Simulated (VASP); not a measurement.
# MoS2 in VASP: a PBE single point

Aim: gap, levels, forces and stress of MoS2 in the 2H-MoS2-type structure, under +2.0 % equal strain in all directions at fixed geometry. Runs: PBE.

The runs shown are made with VASP 6.6.1. PAW datasets, plane waves. Spin-unpolarised throughout; all numbers are computed.

## (1) The structure to begin with

The cell comes from an earlier relaxation with r2SCAN+rVV10 in another program, then strained, with the atoms relaxed again.

Space group P6_3/mmc (No. 194), hexagonal; conventional cell a = 3.236 Å, c = 12.685 Å, 19.18 Å³ an atom. Around Mo lie 6 S at 2.42 Å; around S lie 3 Mo at 2.42 Å.

Structure file:

```cif
data_structure
_symmetry_space_group_name_H-M 'P 1'
_symmetry_Int_Tables_number 1
_cell_length_a 3.2365
_cell_length_b 3.2365
_cell_length_c 12.6846
_cell_angle_alpha 90.000
_cell_angle_beta 90.000
_cell_angle_gamma 120.000
_cell_volume 115.07
loop_
_atom_site_label
_atom_site_type_symbol
_atom_site_fract_x
_atom_site_fract_y
_atom_site_fract_z
_atom_site_occupancy
Mo1 Mo 0.33333 0.66667 0.25000 1
Mo2 Mo 0.66667 0.33333 0.75000 1
S1 S 0.66667 0.33333 0.37127 1
S2 S 0.66667 0.33333 0.12873 1
S3 S 0.33333 0.66667 0.87127 1
S4 S 0.33333 0.66667 0.62873 1
```

## (2) Single point with PBE

Input file INCAR:

```
ENCUT = 520.000000
SIGMA = 0.020000
EDIFF = 1.00e-07
GGA = PE
PREC = Accurate
IBRION = -1
ISIF = 2
ISMEAR = -1
NBANDS = 35
NELM = 120
NSW = 0
LASPH = .TRUE.
LCHARG = .FALSE.
LWAVE = .FALSE.
LREAL = .FALSE.
```

Input file KPOINTS:

```
KPOINTS created by Atomic Simulation Environment
0
Gamma
12 12 2
0 0 0
```

Input file KPOINTS_OPT:

```
special points
6
Reciprocal
0.0000000000 0.0000000000 0.0000000000 1
0.5000000000 0.0000000000 0.0000000000 1
0.3333333333 0.3333333333 0.0000000000 1
0.0000000000 0.0000000000 0.5000000000 1
0.5000000000 0.0000000000 0.5000000000 1
0.3333333333 0.3333333333 0.5000000000 1
```

Input file POSCAR:

```
Mo S
 1.0000000000000000
     3.2364803278942325    0.0000000000288674    0.0000000000000000
    -1.6182401639721162    2.8028741827905610    0.0000000000000000
     0.0000000000000000    0.0000000000000000   12.6846138784000004
 Mo  S
   2   4
Cartesian
 -0.0000000000166667  1.8685827885366630  3.1711534695999997
  1.6182401639387824  0.9342913942827651  9.5134604087999985
  1.6182401639387824  0.9342913942827651  4.7094377066745565
  1.6182401639387824  0.9342913942827651  1.6328692325254421
 -0.0000000000166667  1.8685827885366630 11.0517446458745550
 -0.0000000000166667  1.8685827885366630  7.9751761717254404
```

Potentials: the recommended PBE PAW datasets, 52 valence electrons in the neutral cell.

Command:

```bash
mpirun -np 1 vasp_std
```

Printed to the terminal (iteration lines stand in OSZICAR):

```text
POSCAR found type information on POSCAR MoS
 POSCAR found :  2 types and       6 ions
 LDA part: xc-table for (Slater+PW92), standard interpolation
 POSCAR, INCAR and KPOINTS ok, starting setup
 FFT: planning ... GRIDC
 FFT: planning ... GRID_SOFT
 FFT: planning ... GRID
 WAVECAR not read
 entering main loop
 Start KPOINTS_OPT (optional k-point list driver)
k-point batch [1-6\6]
```

OSZICAR:

```text
N       E                     dE             d eps       ncg     rms          rms(c)
DAV:   1     0.433185488120E+03    0.43319E+03   -0.29154E+04  2964   0.139E+03
DAV:   2    -0.237456100024E+02   -0.45693E+03   -0.44207E+03  3235   0.359E+02
DAV:   3    -0.462868185528E+02   -0.22541E+02   -0.22088E+02  3266   0.720E+01
DAV:   4    -0.467695816715E+02   -0.48276E+00   -0.48155E+00  3203   0.106E+01
DAV:   5    -0.467794105365E+02   -0.98289E-02   -0.98269E-02  3183   0.151E+00    0.321E+01
DAV:   6    -0.444860377083E+02    0.22934E+01   -0.14086E+01  2892   0.234E+01    0.125E+01
DAV:   7    -0.439631586414E+02    0.52288E+00   -0.57280E+00  2878   0.150E+01    0.773E+00
DAV:   8    -0.436263095260E+02    0.33685E+00   -0.81302E-01  2934   0.599E+00    0.269E+00
DAV:   9    -0.436336240713E+02   -0.73145E-02   -0.91087E-02  3045   0.149E+00    0.112E+00
DAV:  10    -0.436273656589E+02    0.62584E-02   -0.28819E-02  2879   0.115E+00    0.434E-01
DAV:  11    -0.436274185676E+02   -0.52909E-04   -0.16725E-03  2909   0.224E-01    0.247E-01
DAV:  12    -0.436271980106E+02    0.22056E-03   -0.69367E-04  2940   0.154E-01    0.900E-02
DAV:  13    -0.436272060391E+02   -0.80285E-05   -0.15685E-04  3070   0.619E-02    0.131E-02
DAV:  14    -0.436272110738E+02   -0.50347E-05   -0.12237E-05  2966   0.165E-02    0.172E-02
DAV:  15    -0.436272120608E+02   -0.98700E-06   -0.92175E-07  2787   0.408E-03    0.104E-02
DAV:  16    -0.436272122650E+02   -0.20425E-06   -0.61294E-07  2678   0.399E-03    0.409E-03
DAV:  17    -0.436272122123E+02    0.52666E-07   -0.53939E-08  1901   0.147E-03
   1 F= -.43627212E+02 E0= -.43627212E+02  d E =-.171387E-09
       N       E                     dE             ncg
DAV:   1     0.149780470748E+04   -0.85694E+04      468
DAV:   2    -0.125613140636E+04   -0.27539E+04      511
DAV:   3    -0.138872884708E+04   -0.13260E+03      493
DAV:   4    -0.139204056214E+04   -0.33117E+01      506
DAV:   5    -0.139211267125E+04   -0.72109E-01      506
DAV:   6    -0.139211565304E+04   -0.29818E-02      541
DAV:   7    -0.139211571270E+04   -0.59660E-04      495
DAV:   8    -0.139211571430E+04   -0.16010E-05      533
DAV:   9    -0.139211571436E+04   -0.62754E-07      394
```

The lines after F= are the extra pass for the points of KPOINTS_OPT, at fixed density; their E is not a total energy.

OUTCAR, selected sections:

```text
k-points           NKPTS =     38   k-points in BZ     NKDIM =     38   number of bands    NBANDS=     35

   NELECT =      52.0000    total number of electrons

   dimension x,y,z NGX =    24 NGY =   24 NGZ =   96
   dimension x,y,z NGXF=    48 NGYF=   48 NGZF=  192

  energy-cutoff  :      520.00
  volume of cell :      115.07
      direct lattice vectors                 reciprocal lattice vectors
     3.236480328  0.000000000  0.000000000     0.308977623  0.178388314  0.000000000
    -1.618240164  2.802874183  0.000000000    -0.000000000  0.356776628  0.000000000
     0.000000000  0.000000000 12.684613878     0.000000000  0.000000000  0.078835667

 k-points in reciprocal lattice and weights: KPOINTS created by Atomic Simulation Env
   0.00000000  0.00000000  0.00000000       0.003
   0.08333333  0.00000000  0.00000000       0.021
   0.16666667  0.00000000  0.00000000       0.021
   0.25000000 -0.00000000  0.00000000       0.021
   0.33333333  0.00000000  0.00000000       0.021
   0.41666667  0.00000000  0.00000000       0.021
   0.50000000 -0.00000000  0.00000000       0.010
   0.08333333  0.08333333  0.00000000       0.021
[... 30 more k-points ...]

 E-fermi :   7.0170

 k-point     1 :       0.0000    0.0000    0.0000
  band No.  band energies     occupation
      1     -54.9449      2.00000
      2     -54.9449      2.00000
      3     -29.0523      2.00000
      4     -29.0522      2.00000
      5     -28.9097      2.00000
      6     -28.9097      2.00000
      7     -28.9097      2.00000
      8     -28.9097      2.00000
      9      -8.0900      2.00000
     10      -7.9270      2.00000
     11      -6.8040      2.00000
     12      -6.5247      2.00000
     13       0.0741      2.00000
     14       0.8294      2.00000
     15       3.2207      2.00000
     16       3.2207      2.00000
     17       3.2292      2.00000
     18       3.2292      2.00000
     19       3.5912      2.00000
     20       4.3085      2.00000
     21       4.3085      2.00000
     22       4.3372      2.00000
     23       4.3372      2.00000
     24       5.3819      2.00000
     25       5.7993      2.00000
     26       6.6701      2.00000
     27       8.5932      0.00000
     28       8.5932      0.00000
     29       8.6089      0.00000
     30       8.6089      0.00000
     31       8.8502      0.00000
     32       8.8502      0.00000
     33       8.9585      0.00000
     34       8.9585      0.00000
     35      11.7932      0.00000

 k-point     2 :       0.0833    0.0000    0.0000
  band No.  band energies     occupation
      1     -54.9429      2.00000
      2     -54.9429      2.00000
      3     -29.0481      2.00000
      4     -29.0480      2.00000
      5     -28.9313      2.00000
      6     -28.9313      2.00000
      7     -28.9146      2.00000
      8     -28.9146      2.00000
      9      -7.9938      2.00000
     10      -7.8321      2.00000
     11      -6.7628      2.00000
     12      -6.4921      2.00000
     13       0.1841      2.00000
     14       0.9360      2.00000
     15       3.0057      2.00000
     16       3.0197      2.00000
     17       3.2947      2.00000
     18       3.3195      2.00000
     19       3.3315      2.00000
     20       3.9733      2.00000
     21       4.1545      2.00000
     22       4.1863      2.00000
     23       4.5230      2.00000
     24       5.5120      2.00000
     25       5.7828      2.00000
     26       6.4759      2.00000
     27       8.4751      0.00000
     28       8.5223      0.00000
     29       8.6551      0.00000
     30       8.7314      0.00000
     31       8.7578      0.00000
     32       8.7734      0.00000
     33       8.7964      0.00000
     34       8.8538      0.00000
     35      12.2683      0.00000

 k-point     3 :       0.1667    0.0000    0.0000
  band No.  band energies     occupation
      1     -54.9374      2.00000
      2     -54.9374      2.00000
      3     -29.0366      2.00000
      4     -29.0366      2.00000
      5     -28.9899      2.00000
      6     -28.9899      2.00000
      7     -28.9281      2.00000
      8     -28.9281      2.00000
      9      -7.7206      2.00000
     10      -7.5636      2.00000
     11      -6.6455      2.00000
     12      -6.4002      2.00000
     13       0.4686      2.00000
     14       1.1914      2.00000
     15       2.5062      2.00000
     16       2.5511      2.00000
     17       2.7827      2.00000
     18       3.3384      2.00000
     19       3.5961      2.00000
     20       3.6178      2.00000
     21       3.7900      2.00000
     22       3.8278      2.00000
     23       4.6317      2.00000
     24       5.4441      2.00000
     25       5.6567      2.00000
     26       5.9448      2.00000
     27       8.1467      0.00000
     28       8.3764      0.00000
     29       8.4581      0.00000
     30       8.5976      0.00000
     31       8.6383      0.00000
     32       8.6644      0.00000
     33       9.1453      0.00000
     34       9.2303      0.00000
     35      13.2462      0.00000

 k-point     4 :       0.2500   -0.0000    0.0000
  band No.  band energies     occupation
      1     -54.9299      2.00000
      2     -54.9299      2.00000
      3     -29.0691      2.00000
      4     -29.0691      2.00000
      5     -29.0210      2.00000
      6     -29.0210      2.00000
      7     -28.9464      2.00000
      8     -28.9464      2.00000
      9      -7.3167      2.00000
     10      -7.1714      2.00000
     11      -6.4726      2.00000
     12      -6.2677      2.00000
     13       0.7345      2.00000
     14       1.2740      2.00000
     15       2.0326      2.00000
     16       2.2493      2.00000
     17       2.2522      2.00000
     18       2.6545      2.00000
     19       3.3798      2.00000
     20       3.4229      2.00000
     21       3.9862      2.00000
     22       4.0262      2.00000
     23       4.4769      2.00000
     24       5.0785      2.00000
     25       5.2916      2.00000
     26       5.3747      2.00000
     27       7.9352      0.00000
     28       8.1832      0.00000
     29       8.3173      0.00000
     30       8.6138      0.00000
     31       8.6271      0.00000
     32       9.1173      0.00000
     33       9.5523      0.00000
     34       9.6999      0.00000
     35      13.7862      0.00000

[... the tables of k-points 5 to 38 left out ...]

  Total       -2.4698273     -2.4698273      1.3661240     -0.0000000     -0.0000000      0.0000000
  in kB      -34.3893003    -34.3893003     19.0215926     -0.0000000     -0.0000000      0.0000000
  external PRESSURE =     -16.5856693 kB  Pullay stress =       0.0000000 kB

 POSITION                                       TOTAL-FORCE (eV/Angst)
 -----------------------------------------------------------------------------------
     -0.00000      1.86858      3.17115         0.000000     -0.000000      0.000000
      1.61824      0.93429      9.51346        -0.000000      0.000000      0.000000
      1.61824      0.93429      4.70944        -0.000000      0.000000      0.077417
      1.61824      0.93429      1.63287        -0.000000      0.000000     -0.077417
     -0.00000      1.86858     11.05174        -0.000000     -0.000000      0.077417
     -0.00000      1.86858      7.97518         0.000000     -0.000000     -0.077417
 -----------------------------------------------------------------------------------
    total drift:                                0.000000      0.000000      0.000000

  FREE ENERGIE OF THE ION-ELECTRON SYSTEM (eV)
  ---------------------------------------------------
  free  energy   TOTEN  =       -43.6272122123 eV

  energy  without entropy=      -43.6272122122  energy(sigma->0) =      -43.62721221
```

It took 2.4 min on 1 MPI rank of Intel Xeon Platinum 8488C, shared host; peak memory 0.34 GiB.

The levels at the points of KPOINTS_OPT are read from vasprun.xml.

Band energies at the special points (eV, zero at the top of v, the last band that the electrons fill by count):

```
point    v−1      v     c   c+1
    Γ  -0.87   0.00  1.92  1.92
    M  -1.37  -1.26  1.33  1.37
    K  -0.82  -0.72  0.73  0.73
    A  -0.24  -0.24  1.93  1.93
    L  -1.31  -1.31  1.35  1.35
    H  -0.77  -0.77  0.73  0.73
```

The PBE gap is 0.73 eV and indirect (Γ to K), with 1.45 eV as the least direct one. The pressure is -1.66 GPa, and the largest force is 0.077 eV/Å, on atom 3 (S).

## (3) What came out

| level | gap (eV) | pressure (GPa) | largest force (eV/Å) |
| --- | --- | --- | --- |
| PBE | 0.73 | -1.66 | 0.077 |

**Reading.** Forces up to 0.08 eV/Å (PBE) show atoms off their equilibrium places at that level.
